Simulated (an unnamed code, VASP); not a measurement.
# PtSe2: VASP beside the unnamed code, part 2 of 2

One calculation is typed for both programs; each brings its own data sets. How far apart do they land? The cell is generated by rule, not measured, and may not be a known phase. The cell is taken from a series of runs on this material, whose earlier steps may have relaxed, scaled, displaced or heated it; both programs get it as it stands.

VASP 6.6.1 and the unnamed code.

So far. Step 3 (unnamed code: single point, PBEsol, pair 1): The run ends at a pressure of 0.22 GPa. Step 5 (VASP: single point, PBEsol, pair 2): The run ends at a pressure of 0.10 GPa, with forces up to 0.13 eV/Å.

The structure was built from a prototype and need not be the compound's stable phase.

**6. The unnamed code: single point, PBEsol, pair 2**

Level of this step: the unnamed code beside VASP: Kohn-Sham DFT, plane waves, PBEsol (unnamed code).

The same cell, functional, mesh and smearing now go to the unnamed code, which takes its cutoff from its data sets.

The cell is taken from a series of runs on this material, whose earlier steps may have relaxed, scaled, displaced or heated it; both programs get it as it stands.

File input.yaml:

```yaml
crystal:
  lattice:
    - [0.0, 0.0, -6.1983288103]
    - [6.1983288103, 0.0, 0.0]
    - [3.0991644051, -6.1983288103, -3.0991644051]
  atoms:
    - { symbol: Pt, position: [0.75, 0.25, 0.5] }
    - { symbol: Pt, position: [0.25, 0.75, 0.5] }
    - { symbol: Pt, position: [0.5, 0.5, 0.0] }
    - { symbol: Pt, position: [0.0, 0.0, 0.0] }
    - { symbol: Se, position: [0.625, 0.6379067048, 0.25] }
    - { symbol: Se, position: [0.125, 0.1120932952, 0.25] }
    - { symbol: Se, position: [0.3879067048, 0.875, 0.75] }
    - { symbol: Se, position: [0.8620932952, 0.375, 0.75] }
    - { symbol: Se, position: [0.3620932952, 0.375, 0.75] }
    - { symbol: Se, position: [0.8879067048, 0.875, 0.75] }
    - { symbol: Se, position: [0.125, 0.6120932952, 0.25] }
    - { symbol: Se, position: [0.625, 0.1379067048, 0.25] }
kpoints:
  mp_grid: { grid: [6, 6, 6] }
hamiltonian:
  xc: pbesol
scf:
  occupations: { method: methfessel_paxton, width: 0.2 }
output:
  forces: true
  stress: true
  eigenvalues: true
```

The run is started by

```
dft run input.yaml --threads 4 --pin off --max-ram 7168MiB --backend cpu --events-out ev --progress --plain --runs-dir out
```

Numbers of over 12 decimals in the logs are rounded to 6 here.

The log of the run:

```text
[...]
Crystal: 12 atoms, lattice volume = 238.135 Å³
Basis set: ecut = 420 eV, 4725 PW (Γ), exchange–correlation on 90×90×108 points (8 copies of the dense FFT grid, shifted against one another)
Bands: 120, of which v1, the nominal top of the filled ones, is band 100 counted from 1 (99 counted from 0)
Symmetry: 16 space group operations
[...]
k-points: 30 of 216
[...]
k-point 0: bands = [... 96 lower, 12.7838, 12.7838, 14.1768, 14.2332, 14.2471, 14.2471, 14.2864, 14.6357, ... 16 higher]
  k-point 1: bands = [... 96 lower, 13.6261, 13.6261, 14.1584, 14.1584, 14.2464, 14.2485, 14.3546, 14.5720, ... 16 higher]
  k-point 2: bands = [... 96 lower, 14.1629, 14.1629, 14.2862, 14.4253, 14.4532, 14.5098, 14.7873, 14.7873, ... 16 higher]
  k-point 29: bands = [... 96 lower, 11.9409, 11.9409, 12.4883, 12.4883, 14.2385, 14.2385, 14.2991, 14.2991, ... 16 higher]
[key lines of the parts left out:]
SCF converged after 8 iterations
Free energy (F): -92928.308623 eV
Fermi energy:    14.155282 eV
P = ⅓ Tr σ = 0.0563 GPa (0.563 kbar)
```

The job ended after 13 s (4 threads of Arm Neoverse V1, shared host; peak memory 1.3 GiB).

The run ends at a pressure of 0.06 GPa, with forces up to 0.14 eV/Å.

**7. Comparison**

What differs besides the data sets and the points named for the pairs above, as far as they apply: the data sets hold 200 valence electrons in the unnamed code (on its default PAW (the set named soft_2) files) and 88 in VASP. Total energies have different zeros and are not compared.

The two programs side by side:

```csv
quantity,unnamed code,VASP,difference
pressure (GPa),0.06,0.10,-0.04
```

Forces on 7 of the 12 atoms, those with the largest forces and the largest differences (eV/Å; atoms numbered as in POSCAR):

```csv
atom,"unnamed code x, y, z","VASP x, y, z"
Se5,"0.137, 0.000, 0.000","0.130, 0.000, 0.000"
Se7,"0.000, 0.000, -0.137","0.000, 0.000, -0.130"
Se8,"0.000, 0.000, 0.137","0.000, 0.000, 0.130"
Se9,"0.000, 0.000, 0.137","0.000, 0.000, 0.130"
Se10,"0.000, 0.000, -0.137","0.000, 0.000, -0.130"
Se11,"-0.137, 0.000, 0.000","-0.130, 0.000, 0.000"
Se12,"0.137, 0.000, 0.000","0.130, 0.000, 0.000"
```

The forces differ by 3.4 meV/Å r.m.s., which is 5.5 % of the r.m.s. force of 0.061 eV/Å (both taken over all components).

**8. VASP: single point, PBEsol, pair 3**

A single point takes one fixed geometry, so differences don't come from the geometry; what else differs is listed under the comparison.

File INCAR:

```
SYSTEM = PtSe2
PREC = Accurate
ENCUT = 500
EDIFF = 1E-06
NELM = 120
ISMEAR = 1
SIGMA = 0.2
LREAL = .FALSE.
ALGO = Normal
GGA = PS
NBANDS = 56
LASPH = .TRUE.
LORBIT = 11
LWAVE = .FALSE.
LCHARG = .FALSE.
ISIF = 2
GGA_COMPAT = .FALSE.
KPAR = 2
```

File POSCAR:

```
PtSe2
1.0
    0.0000000000      0.0000000000     -6.1983288103
    6.1983288103      0.0000000000      0.0000000000
    3.0991644051     -6.1983288103     -3.0991644051
Pt Se
4 8
Direct
    0.7500000000      0.2500000000      0.5000000000
    0.2500000000      0.7500000000      0.5000000000
    0.5000000000      0.5000000000      0.0000000000
    1.0000000000      1.0000000000      0.0000000000
    0.6250000000      0.6475867333      0.2500000000
    0.1250000000      0.1024132667      0.2500000000
    0.3975867333      0.8750000000      0.7500000000
    0.8524132667      0.3750000000      0.7500000000
    0.3524132667      0.3750000000      0.7500000000
    0.8975867333      0.8750000000      0.7500000000
    0.1250000000      0.6024132667      0.2500000000
    0.6250000000      0.1475867333      0.2500000000
```

File KPOINTS:

```
Automatic mesh
0
Gamma
6 6 6
0 0 0
```

PAW data sets: Pt and Se (PBE family, release 64).

The run is started by

```
mpirun -np 2 vasp_std
```

The log of the run:

```text
[... set-up lines as in an earlier step ...]
 entering main loop
       N       E                     dE             d eps       ncg     rms          rms(c)
DAV:   1     0.499884067986E+03    0.49988E+03   -0.39115E+04  3360   0.137E+03
DAV:   2    -0.215039274400E+02   -0.52139E+03   -0.49796E+03  3920   0.262E+02
DAV:   3    -0.594610463078E+02   -0.37957E+02   -0.36192E+02  4048   0.655E+01
DAV:   4    -0.604073418529E+02   -0.94630E+00   -0.93161E+00  3824   0.108E+01
[...]
DAV:  11    -0.581499497615E+02    0.19437E-04   -0.62294E-04  3848   0.130E-01    0.428E-02
DAV:  12    -0.581499490944E+02    0.66710E-06   -0.10621E-04  3600   0.562E-02    0.248E-02
DAV:  13    -0.581499484742E+02    0.62020E-06   -0.64572E-06  3608   0.116E-02
   1 F= -.58149948E+02 E0= -.58142291E+02  d E =-.229736E-01
```

Parts of OUTCAR (step 8):

```text
  Total        0.3467003      0.4849561      0.3467003      0.0000000     -0.0000000     -0.0000000
  in kB        2.3326036      3.2627903      2.3326036      0.0000000     -0.0000000     -0.0000000
  external PRESSURE =       2.6426658 kB  Pullay stress =       0.0000000 kB

 POSITION                                       TOTAL-FORCE (eV/Angst)
 -----------------------------------------------------------------------------------
      3.09916     -3.09916     -6.19833        -0.000000      0.000000      0.000000
      6.19833     -3.09916     -3.09916        -0.000000      0.000000      0.000000
      3.09916      0.00000     -3.09916        -0.000000      0.000000      0.000000
      0.00000      0.00000      0.00000        -0.000000      0.000000      0.000000
      4.78875     -1.54958     -4.64875         0.130804     -0.000000      0.000000
      1.40958     -1.54958     -1.54958        -0.130804      0.000000      0.000000
      7.74791     -4.64875     -4.78875        -0.000000      0.000000     -0.130804
      4.64875     -4.64875     -7.60791        -0.000000     -0.000000      0.130804
      4.64875     -4.64875     -4.50875        -0.000000      0.000000      0.130804
      7.74791     -4.64875     -7.88791        -0.000000      0.000000     -0.130804
      4.50875     -1.54958     -1.54958        -0.130804     -0.000000      0.000000
      1.68958     -1.54958     -4.64875         0.130804      0.000000      0.000000
 -----------------------------------------------------------------------------------
    total drift:                                0.000000     -0.000000      0.000000

  FREE ENERGIE OF THE ION-ELECTRON SYSTEM (eV)
  ---------------------------------------------------
  free  energy   TOTEN  =       -58.1499484742 eV

  energy  without entropy=      -58.1269748780  energy(sigma->0) =      -58.14229061

[... 2 parts as in an earlier step ...]

[... 1 further part left out ...]
[key lines of the parts left out:]
E-fermi :   7.1472
```

The run ends at a pressure of 0.26 GPa, with forces up to 0.13 eV/Å.

**9. The unnamed code: single point, PBEsol, pair 3**

The same cell, functional, mesh and smearing now go to the unnamed code, which takes its cutoff from its data sets.

The cell is taken from a series of runs on this material, whose earlier steps may have relaxed, scaled, displaced or heated it; both programs get it as it stands.

File input.yaml:

```yaml
crystal:
  lattice:
    - [0.0, 0.0, -6.1983288103]
    - [6.1983288103, 0.0, 0.0]
    - [3.0991644051, -6.1983288103, -3.0991644051]
  atoms:
    - { symbol: Pt, position: [0.75, 0.25, 0.5] }
    - { symbol: Pt, position: [0.25, 0.75, 0.5] }
    - { symbol: Pt, position: [0.5, 0.5, 0.0] }
    - { symbol: Pt, position: [0.0, 0.0, 0.0] }
    - { symbol: Se, position: [0.625, 0.6475867333, 0.25] }
    - { symbol: Se, position: [0.125, 0.1024132667, 0.25] }
    - { symbol: Se, position: [0.3975867333, 0.875, 0.75] }
    - { symbol: Se, position: [0.8524132667, 0.375, 0.75] }
    - { symbol: Se, position: [0.3524132667, 0.375, 0.75] }
    - { symbol: Se, position: [0.8975867333, 0.875, 0.75] }
    - { symbol: Se, position: [0.125, 0.6024132667, 0.25] }
    - { symbol: Se, position: [0.625, 0.1475867333, 0.25] }
kpoints:
  mp_grid: { grid: [6, 6, 6] }
hamiltonian:
  xc: pbesol
scf:
  occupations: { method: methfessel_paxton, width: 0.2 }
output:
  forces: true
  stress: true
  eigenvalues: true
```

The run is started by

```
dft run input.yaml --threads 4 --pin off --max-ram 7168MiB --backend cpu --events-out ev --progress --plain --runs-dir out
```

The log of the run:

```text
[...]
Crystal: 12 atoms, lattice volume = 238.135 Å³
Basis set: ecut = 420 eV, 4725 PW (Γ), exchange–correlation on 90×90×108 points (8 copies of the dense FFT grid, shifted against one another)
Bands: 120, of which v1, the nominal top of the filled ones, is band 100 counted from 1 (99 counted from 0)
Symmetry: 16 space group operations
[...]
k-points: 30 of 216
[...]
k-point 0: bands = [... 96 lower, 12.8032, 12.8032, 14.0084, 14.1922, 14.2350, 14.2350, 14.3282, 14.5807, ... 16 higher]
  k-point 1: bands = [... 96 lower, 13.5567, 13.5567, 14.0722, 14.1914, 14.1914, 14.2049, 14.3753, 14.5176, ... 16 higher]
  k-point 2: bands = [... 96 lower, 14.0754, 14.0754, 14.2341, 14.2428, 14.4022, 14.4531, 14.7174, 14.7174, ... 16 higher]
  k-point 29: bands = [... 96 lower, 11.9235, 11.9235, 12.4758, 12.4758, 14.1353, 14.1353, 14.2068, 14.2068, ... 16 higher]
[key lines of the parts left out:]
SCF converged after 8 iterations
Free energy (F): -92928.378393 eV
Fermi energy:    14.077641 eV
P = ⅓ Tr σ = 0.2156 GPa (2.156 kbar)
```

The job ended after 13 s (4 threads of Arm Neoverse V1, shared host; peak memory 1.3 GiB).

The run ends at a pressure of 0.22 GPa, with forces up to 0.14 eV/Å.

**10. Differences**

What differs besides the data sets and the points named for the pairs above, as far as they apply: the data sets hold 200 valence electrons in the unnamed code (on its default PAW (the set named soft_2) files) and 88 in VASP. Total energies have different zeros and are not compared.

Both answers:

```csv
quantity,unnamed code,VASP,difference
pressure (GPa),0.22,0.26,-0.05
```

Forces on 7 of the 12 atoms, those with the largest forces and the largest differences (eV/Å; atoms numbered as in POSCAR):

```csv
atom,"unnamed code x, y, z","VASP x, y, z"
Se5,"0.141, 0.000, 0.000","0.131, 0.000, 0.000"
Se6,"-0.141, 0.000, 0.000","-0.131, 0.000, 0.000"
Se8,"0.000, 0.000, 0.141","0.000, 0.000, 0.131"
Se9,"0.000, 0.000, 0.141","0.000, 0.000, 0.131"
Se10,"0.000, 0.000, -0.141","0.000, 0.000, -0.131"
Se11,"-0.141, 0.000, 0.000","-0.131, 0.000, 0.000"
Se12,"0.141, 0.000, 0.000","0.131, 0.000, 0.000"
```

The forces differ by 4.9 meV/Å r.m.s., which is 7.9 % of the r.m.s. force of 0.062 eV/Å (both taken over all components).

**11. Summary of results**

| Item | Value |
| --- | --- |
| difference in pressure (single point, PBEsol, pair 1) | -0.059 GPa |
| r.m.s. force difference (single point, PBEsol, pair 2) | 3.4 meV/Å |
| r.m.s. force difference (single point, PBEsol, pair 3) | 4.9 meV/Å |

What this shows: The r.m.s. force difference is 4.9 meV/Å (single point, PBEsol, pair 3), within the 12 meV/Å picked in this series as the mark of a large difference. The data sets hold unlike numbers of valence electrons (50 in the unnamed code and 22 in VASP and 200 in the unnamed code and 88 in VASP), so part of the differences may come from the potentials. 3 further pairs of this series are not shown here. Such differences can come from data sets, numerical settings and the points named under the comparisons, not from the functional's error against experiment.

[Lines on the potential files, build, host, timing and source positions are cut from VASP's logs without a mark.]

[Logs are printed without paths, hosts, clocks, repeated set-up lines and the standing remarks that a program may print on its own settings, such as how far it seeks lower states.]

[Hosts, paths, dates, database ids (printed as entryN), source tags and the programs' standing remarks are cut or masked in the printed files.]

[VASP runs that did not converge can be left out without a line of their own.]
